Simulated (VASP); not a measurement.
Input for VASP

KPOINTS:
```
Automatic mesh
0
Gamma
6 6 4
0 0 0
```

File POSCAR:
```
HfS2
1
    1.8150000000    -3.1436720000     0.0000000000
    1.8150000000     3.1436720000     0.0000000000
    0.0000000000     0.0000000000     5.8500000000
Hf S
1 2
Direct
  0.0000000000   0.0000000000   0.0000000000
  0.3333330000   0.6666670000   0.2500000000
  0.6666670000   0.3333330000   0.7500000000
```

**INCAR**
```
SYSTEM = HfS2
PREC = Accurate
ENCUT = 400
EDIFF = 1E-6
NELM = 100
ALGO = Normal
LREAL = .FALSE.
LASPH = .TRUE.
ISMEAR = 2
SIGMA = 0.3
GGA = PE
LMAXMIX = 6
LWAVE = .FALSE.
LCHARG = .FALSE.
ISIF = 2
```

POTCAR, in this order: Hf_pv S (PBE.64 set). Program: vasp_std.

Q: One choice in this input is risky. Which, and does it do harm here?

A: The risk: Methfessel-Paxton smearing was used on a material with a gap. Here it does no harm: the run (PBE GGA, plane waves, VASP's PBE PAW potentials (set 64)) converges to the same energy and pressure as with the safe setting.
File OSZICAR:
```
       N       E                     dE             d eps       ncg     rms          rms(c)
DAV:   1     0.843694484323E+02    0.84369E+02   -0.97150E+03   720   0.106E+03
DAV:   2    -0.196570778751E+02   -0.10403E+03   -0.10270E+03   931   0.235E+02
DAV:   3    -0.246480984364E+02   -0.49910E+01   -0.49827E+01  1007   0.480E+01
DAV:   4    -0.247050169307E+02   -0.56918E-01   -0.56904E-01   960   0.608E+00
DAV:   5    -0.247063468822E+02   -0.13300E-02   -0.13298E-02  1022   0.820E-01    0.483E+01
DAV:   6    -0.229727864401E+02    0.17336E+01   -0.59708E+00   853   0.121E+01    0.367E+01
DAV:   7    -0.229185140571E+02    0.54272E-01   -0.16439E+00   972   0.812E+00    0.388E+00
DAV:   8    -0.228740697007E+02    0.44444E-01   -0.21898E-01   860   0.302E+00    0.173E+00
DAV:   9    -0.228704719103E+02    0.35978E-02   -0.31438E-02  1001   0.111E+00    0.738E-01
DAV:  10    -0.228705451460E+02   -0.73236E-04   -0.28727E-03   958   0.321E-01    0.283E-01
DAV:  11    -0.228706475231E+02   -0.10238E-03   -0.55203E-04  1006   0.145E-01    0.405E-01
DAV:  12    -0.228705987704E+02    0.48753E-04   -0.19491E-04   944   0.756E-02    0.596E-02
DAV:  13    -0.228706006124E+02   -0.18420E-05   -0.86149E-06   958   0.222E-02    0.108E-02
DAV:  14    -0.228706007682E+02   -0.15581E-06   -0.11359E-06   717   0.719E-03
   1 F= -.22870601E+02 E0= -.22870904E+02  d E =0.121346E-02
```

The compound is HfS2 in the 1T layered structure. The cell was not relaxed at this level.
